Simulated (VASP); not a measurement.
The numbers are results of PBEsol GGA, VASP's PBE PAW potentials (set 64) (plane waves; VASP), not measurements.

The input files of a VASP run:

**POSCAR**
```
MnAs
1
    1.7858695875    -3.0932164195     0.0000000000
    1.7858695875     3.0932164195     0.0000000000
    0.0000000000    -0.0000000000     5.3042847372
Mn As
2 2
Direct
  0.0000000000   0.0000000000   0.5000000000
  0.0000000000   0.0000000000   0.0000000000
  0.3263336087   0.6596676087   0.2500000000
  0.6666670000   0.3333330000   0.7500000000
```

**KPOINTS**
```
K-points
0
G
10 10 6
```

**INCAR**
```
! general
SYSTEM  = MnAs
PREC    = Accurate
ENCUT   = 480
LREAL   = .False.
LASPH   = .True.

! electronic loop
EDIFF   = 1E-7
NELM    = 100
ALGO    = Normal
LMAXMIX = 4

! smearing
ISMEAR  = 1
SIGMA   = 0.1

! functional
GGA     = PS

! spin
ISPIN   = 2
MAGMOM  = 2*2.4 2*-0.1

! ions
ISIF    = 2

! output
LWAVE   = .False.
LCHARG  = .False.
LORBIT  = 10
```

POTCAR, in this order: Mn_pv As (PBE.64 set). Program: vasp_std.

What VASP printed:

File OSZICAR:
```
       N       E                     dE             d eps       ncg     rms          rms(c)
DAV:   1     0.335173378039E+03    0.33517E+03   -0.19018E+04 21080   0.156E+03
DAV:   2    -0.136430055440E+02   -0.34882E+03   -0.33861E+03 20296   0.444E+02
DAV:   3    -0.331059979808E+02   -0.19463E+02   -0.18921E+02 25424   0.111E+02
DAV:   4    -0.334873332370E+02   -0.38134E+00   -0.38100E+00 20728   0.150E+01
DAV:   5    -0.334927651087E+02   -0.54319E-02   -0.54314E-02 24144   0.205E+00    0.199E+01
DAV:   6    -0.343587425240E+02   -0.86598E+00   -0.49035E+01 22040   0.719E+01    0.199E+01
DAV:   7    -0.304954336828E+02    0.38633E+01   -0.18897E+01 21032   0.491E+01    0.538E+00
DAV:   8    -0.305375860352E+02   -0.42152E-01   -0.11642E+00 20696   0.605E+00    0.293E+00
DAV:   9    -0.305246133700E+02    0.12973E-01   -0.13784E-01 21912   0.343E+00    0.105E+00
DAV:  10    -0.305263646885E+02   -0.17513E-02   -0.15236E-02 21480   0.829E-01    0.534E-01
DAV:  11    -0.305260250545E+02    0.33963E-03   -0.23808E-03 22368   0.430E-01    0.214E-01
DAV:  12    -0.305259678829E+02    0.57172E-04   -0.39902E-04 24720   0.180E-01    0.627E-02
DAV:  13    -0.305259455138E+02    0.22369E-04   -0.80665E-05 21640   0.610E-02    0.200E-02
DAV:  14    -0.305259472498E+02   -0.17361E-05   -0.86322E-06 23648   0.246E-02    0.941E-03
DAV:  15    -0.305259459692E+02    0.12807E-05   -0.14515E-06 21888   0.111E-02    0.368E-03
DAV:  16    -0.305259454735E+02    0.49569E-06   -0.18639E-07 13288   0.339E-03    0.142E-03
DAV:  17    -0.305259453670E+02    0.10643E-06   -0.37206E-08 10128   0.147E-03    0.382E-04
DAV:  18    -0.305259453610E+02    0.59918E-08   -0.61243E-09 10104   0.640E-04
   1 F= -.30525945E+02 E0= -.30526348E+02  d E =0.120883E-02  mag=     4.8620
```

### OUTCAR
```
------------------------ aborting loop because EDIFF is reached ----------------------------------------
  FORCE on cell =-STRESS in cart. coord.  units (eV):
  Direction    XX          YY          ZZ          XY          YZ          ZX
  --------------------------------------------------------------------------------------
  Total        0.3873574      0.3806638      0.6165984      0.2116130      0.0000000      0.0000000
  in kB       10.5902329     10.4072345     16.8576145      5.7854363      0.0000000      0.0000000
  external PRESSURE =      12.6183606 kB  Pullay stress =       0.0000000 kB
  volume of cell :       58.60
      direct lattice vectors                 reciprocal lattice vectors
     1.785869587 -3.093216420  0.000000000     0.279975651 -0.161644040  0.000000000
     1.785869587  3.093216420  0.000000000     0.279975651  0.161644040  0.000000000
     0.000000000  0.000000000  5.304284737     0.000000000  0.000000000  0.188526832
 POSITION                                       TOTAL-FORCE (eV/Angst)
 -----------------------------------------------------------------------------------
      0.00000      0.00000      2.65214        -0.108166     -0.003581      0.003613
      0.00000      0.00000      0.00000        -0.108166     -0.003581     -0.003613
      1.76087      1.03107      1.32607         0.242114      0.006858      0.000000
      1.78587     -1.03107      3.97821        -0.025782      0.000303      0.000000
 -----------------------------------------------------------------------------------
    total drift:                                0.000006     -0.000036     -0.000000
  FREE ENERGIE OF THE ION-ELECTRON SYSTEM (eV)
  ---------------------------------------------------
  free  energy   TOTEN  =       -30.5259453610 eV

  energy  without entropy=      -30.5271541884  energy(sigma->0) =      -30.52634830

 total charge

# of ion       s       p       d       tot
------------------------------------------
    1        0.316   6.312   5.204  11.833
    2        0.316   6.312   5.204  11.833
    3        1.211   1.566   0.081   2.857
    4        1.211   1.566   0.081   2.857
--------------------------------------------------
tot          3.054  15.757  10.569  29.380

 magnetization (x)

# of ion       s       p       d       tot
------------------------------------------
    1        0.026   0.024   2.423   2.473
    2        0.026   0.024   2.423   2.473
    3       -0.003  -0.093   0.007  -0.090
    4       -0.003  -0.093   0.007  -0.090
--------------------------------------------------
tot          0.045  -0.138   4.859   4.767
```
(Selected blocks of OUTCAR.)

The compound is MnAs in the NiAs type structure. This cell was strained or had an atom moved on purpose.
